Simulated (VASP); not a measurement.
# Mg2SO (P3m1) in VASP: settings compared, part 2 of 2

VASP 6.6.1. The steps go on from the part before.

## Step 3: Single point, r2SCAN (17.38 Å³/atom)

This run uses another cell than the first one, of 17.38 Å³/atom.

File POSCAR:

```
Mg2SO
1.0
    3.6630857627      0.0000000000      0.0000000000
   -1.8315428813      3.1723253267      0.0000000000
    0.0000000000      0.0000000000      5.9816180217
O S Mg
1 1 2
Direct
    0.6666666667      0.3333333333     -0.0001401517
    0.3333333333      0.6666666667      0.4966184829
    0.6666666667      0.3333333333      0.6701691253
    0.3333333333      0.6666666667      0.0833525435
```

File INCAR.step1:

```
  ALGO = Normal
  EDIFF = 1E-5
  ENCUT = 660
  GGA = PE
  GGA_COMPAT = False
  ISMEAR = 0
  LASPH = True
  LCHARG = False
  LREAL = False
  LWAVE = True
  NBANDS = 16
  NELM = 120
  PREC = Accurate
  SIGMA = 0.01
```

File INCAR.step2:

```
  ALGO = Normal
  EDIFF = 1E-6
  ENCUT = 660
  GGA_COMPAT = False
  ISIF = 2
  ISMEAR = 0
  ISTART = 1
  LASPH = True
  LCHARG = False
  LMIXTAU = True
  LREAL = False
  LWAVE = False
  METAGGA = R2SCAN
  NBANDS = 16
  NELM = 120
  PREC = Accurate
  SIGMA = 0.01
```

File KPOINTS:

```
k-points
0
Gamma
  6 6 4
```

Potentials or basis: VASP PAW PBE potentials, release 64 (O, S, Mg).

Command:

```console
> cat potpaw_PBE.64/O/POTCAR potpaw_PBE.64/S/POTCAR potpaw_PBE.64/Mg/POTCAR > POTCAR
> cp INCAR.step1 INCAR
> mpirun -np 1 vasp_std > vasp.out
> cp INCAR.step2 INCAR
> mpirun -np 1 vasp_std > vasp.out
```

Run time: 2.6 min. Hardware: 1 thread of Intel Xeon (Emerald Rapids), shared host; peak memory 0.25 GiB.

The run converged. Its results:

| Property | Result |
| --- | --- |
| Free energy | -30.5198 eV |
| Pressure | -2.7 GPa |
| Largest force | 0.124 eV/Å |
| Band gap on the k mesh | 2.05 eV |

Forces in eV/Å, atoms in the order of the input:
```
O    0.000  0.000 -0.124
S    0.000  0.000  0.098
Mg   0.000  0.000 -0.017
Mg   0.000  0.000  0.042
```

Stress tensor (GPa, compression positive):
```
-2.64  0.00  0.00
 0.00 -2.64  0.00
 0.00  0.00 -2.92
```

Levels at points of the mesh, in eV from the valence-band top:
```
           k point  band 5  band 6  band 7  band 8  band 9  band 10  band 11  band 12
(0.00, 0.00, 0.00)   -2.11   -1.24    0.00    0.00    2.05     6.69     8.94     9.34
(0.50, 0.00, 0.00)   -2.76   -2.43   -1.82   -0.71    5.20     5.64     6.22     7.45
(0.00, 0.00, 0.50)   -2.10   -2.10   -0.01   -0.01    3.95     5.92     7.16     9.35
(0.50, 0.00, 0.50)   -2.38   -2.02   -1.59   -0.79    4.39     5.69     6.94     8.67
```

Caveat: the PAW data sets were made with another functional, which shifts forces and pressure a little.

## Step 4: Single point, PBE (16.76 Å³/atom)

This run uses another cell than the first one, of 16.76 Å³/atom.

File INCAR:

```
  PREC = Accurate
  ENCUT = 600
  EDIFF = 1E-6
  ISMEAR = 0
  SIGMA = 0.01
  LREAL = F
  LASPH = T
  NELM = 120
  ALGO = Normal
  ISIF = 2
  LWAVE = F
  LCHARG = F
  GGA = PE
  NBANDS = 16
  GGA_COMPAT = F
```

File KPOINTS:

```
Automatic mesh
0
Gamma
  6 6 4
```

File POSCAR:

```
Mg2SO
1.0
    3.6170143678      0.0000000000      0.0000000000
   -1.8085071839      3.1324263283      0.0000000000
    0.0000000000      0.0000000000      5.9157138937
O S Mg
1 1 2
Direct
    0.6666666667      0.3333333333     -0.0000566911
    0.3333333333      0.6666666667      0.4962458988
    0.6666666667      0.3333333333      0.6698561768
    0.3333333333      0.6666666667      0.0839546154
```

Command:

```console
> cat potpaw_PBE.64/O/POTCAR potpaw_PBE.64/S/POTCAR potpaw_PBE.64/Mg/POTCAR > POTCAR
> mpirun -np 1 vasp_std > vasp.out
```

It took 52 s on 1 thread of Intel Xeon (Emerald Rapids), shared host; peak memory 0.21 GiB.

Results (log left out):

```
Free energy            : -19.4755 eV
Pressure               : 2.2 GPa
Largest force          : 0.128 eV/Å
Band gap on the k mesh : 1.60 eV
```

Forces in eV/Å, atoms in the order of the input:
```
O    0.000  0.000  0.128
S    0.000  0.000 -0.105
Mg   0.000  0.000  0.017
Mg   0.000  0.000 -0.039
```

Stress tensor (GPa, compression positive):
```
2.07 0.00 0.00
0.00 2.07 0.00
0.00 0.00 2.47
```

Levels at points of the mesh, in eV from the valence-band top:
```tsv
k point	band 6	band 7	band 8	band 9	band 10	band 11
(0.00, 0.00, 0.00)	-1.22	0.00	0.00	1.60	6.10	8.43
(0.50, 0.00, 0.00)	-2.41	-1.83	-0.72	4.70	5.13	5.72
(0.00, 0.00, 0.50)	-2.07	-0.01	-0.01	3.55	5.45	6.59
(0.50, 0.00, 0.50)	-2.01	-1.60	-0.81	3.92	5.17	6.36
```

## Step 5: Single point, r2SCAN (17.88 Å³/atom)

This run uses another cell than the first one, of 17.88 Å³/atom.

File POSCAR:

```
Mg2SO
1.0
    3.6983099020      0.0000000000      0.0000000000
   -1.8491549510      3.2028303262      0.0000000000
    0.0000000000      0.0000000000      6.0391371082
O S Mg
1 1 2
Direct
    0.6666666667      0.3333333333     -0.0001401517
    0.3333333333      0.6666666667      0.4966184829
    0.6666666667      0.3333333333      0.6701691253
    0.3333333333      0.6666666667      0.0833525435
```

File INCAR.step1:

```
SYSTEM = Mg2SO
  ALGO = Normal
  EDIFF = 1E-5
  ENCUT = 660
  GGA = PE
  GGA_COMPAT = .FALSE.
  ISMEAR = 0
  LASPH = .TRUE.
  LCHARG = .FALSE.
  LREAL = .FALSE.
  LWAVE = .TRUE.
  NBANDS = 16
  NELM = 120
  PREC = Accurate
  SIGMA = 0.01
```

File INCAR.step2:

```
SYSTEM = Mg2SO
  ALGO = Normal
  EDIFF = 1E-6
  ENCUT = 660
  GGA_COMPAT = .FALSE.
  ISIF = 2
  ISMEAR = 0
  ISTART = 1
  LASPH = .TRUE.
  LCHARG = .FALSE.
  LMIXTAU = .TRUE.
  LREAL = .FALSE.
  LWAVE = .FALSE.
  METAGGA = R2SCAN
  NBANDS = 16
  NELM = 120
  PREC = Accurate
  SIGMA = 0.01
```

File KPOINTS:

```
k-points
0
G
  6 6 4
  0 0 0
```

Potentials or basis: VASP PAW PBE potentials, release 64 (O, S, Mg).

Command:

```console
> cat potpaw_PBE.64/O/POTCAR potpaw_PBE.64/S/POTCAR potpaw_PBE.64/Mg/POTCAR > POTCAR
> cp INCAR.step1 INCAR
> mpirun -np 1 vasp_std > vasp.out
> cp INCAR.step2 INCAR
> mpirun -np 1 vasp_std > vasp.out
```

OUTCAR:

```text
SYSTEM = Mg2SO
   EDIFF = 1E-6
   ENCUT = 660
   ISIF = 2
   ISMEAR = 0
   ISTART = 1
   LASPH = .TRUE.
   LREAL = .FALSE.
   METAGGA = R2SCAN
   NELM = 120
   PREC = Accurate

 ion  position               nearest neighbor table
   1  0.667  0.333  1.000-   3 1.99   4 2.19   4 2.19   4 2.19
   2  0.333  0.667  0.497-   3 2.38   3 2.38   3 2.38   4 2.50
   3  0.667  0.333  0.670-   1 1.99   2 2.38   2 2.38   2 2.38   4 3.28   4 3.28   4 3.28
[... 656 lines left out ...]
  Direction    XX          YY          ZZ          XY          YZ          ZX
  --------------------------------------------------------------------------------------
  -------------------------------------------------------------------------------------
  Total       -2.0205655     -2.0205655     -2.2767477     -0.0000000      0.0000000      0.0000000
  in kB      -45.2555037    -45.2555037    -50.9933284     -0.0000000      0.0000000      0.0000000
  external PRESSURE =     -47.1681119 kB  Pullay stress =       0.0000000 kB

 VOLUME and BASIS-vectors are now :
 -----------------------------------------------------------------------------
  energy-cutoff  :      660.00
  volume of cell :       71.53
      direct lattice vectors                 reciprocal lattice vectors
     3.698309902  0.000000000  0.000000000     0.270393782  0.156111923  0.000000000
    -1.849154951  3.202830326  0.000000000     0.000000000  0.312223845  0.000000000
     0.000000000  0.000000000  6.039137108     0.000000000  0.000000000  0.165586570

 POSITION                                       TOTAL-FORCE (eV/Angst)
 -----------------------------------------------------------------------------------
      1.84915      1.06761      6.03829         0.000000      0.000000     -0.234210
     -0.00000      2.13522      2.99915         0.000000     -0.000000      0.183056
      1.84915      1.06761      4.04724        -0.000000      0.000000     -0.021282
     -0.00000      2.13522      0.50338        -0.000000     -0.000000      0.072435
 -----------------------------------------------------------------------------------
    total drift:                                0.000000     -0.000000      0.014839

  FREE ENERGIE OF THE ION-ELECTRON SYSTEM (eV)
  ---------------------------------------------------
  free  energy   TOTEN  =       -30.4737016001 eV

  energy  without entropy=      -30.4737016001  energy(sigma->0) =      -30.47370160
```

It took 5.3 min on 1 thread of Intel Xeon 8481C, shared host; peak memory 0.26 GiB.

What came out:

* Free energy: -30.4737 eV
* Pressure: -4.7 GPa
* Largest force: 0.234 eV/Å
* Band gap on the k mesh: 1.97 eV

Forces in eV/Å, atoms in the order of the input:
```
O    0.000  0.000 -0.234
S    0.000  0.000  0.183
Mg   0.000  0.000 -0.021
Mg   0.000  0.000  0.072
```

Stress tensor (GPa, compression positive):
```
-4.53  0.00  0.00
 0.00 -4.53  0.00
 0.00  0.00 -5.10
```

Caveat: the cell stands under tension; the PAW data sets were made with another functional, which shifts forces and pressure a little.

## Step 6: Overview

| level | cell | cutoff (eV) | gap on the mesh (eV) | pressure (GPa) | largest force (eV/Å) |
| --- | --- | --- | --- | --- | --- |
| PBE | a = 3.690, b = 3.690, c = 6.035 Å, angles 90.0, 90.0, 120.0°, 4 atoms, atomic positions A | 600 | 1.44 | -2.4 | 0.11 |
| r2SCAN | a = 3.663, b = 3.663, c = 5.982 Å, angles 90.0, 90.0, 120.0°, 4 atoms, atomic positions B | 660 | 2.05 | -2.7 | 0.12 |
| PBE | a = 3.617, b = 3.617, c = 5.916 Å, angles 90.0, 90.0, 120.0°, 4 atoms, atomic positions A | 600 | 1.60 | 2.2 | 0.13 |
| r2SCAN | a = 3.698, b = 3.698, c = 6.039 Å, angles 90.0, 90.0, 120.0°, 4 atoms, atomic positions B | 660 | 1.97 | -4.7 | 0.23 |

Alike in all rows: task single point; potentials or basis VASP PAW PBE potentials, release 64 (O, S, Mg); no spin polarisation; k mesh 6 × 6 × 4; smearing gaussian 0.01 eV.

Caveats: the PAW data sets were made with another functional, which shifts forces and pressure a little (at least some runs); the cell stands under tension (at least some runs).

Absolute energies hang on the potentials; compare differences alone.
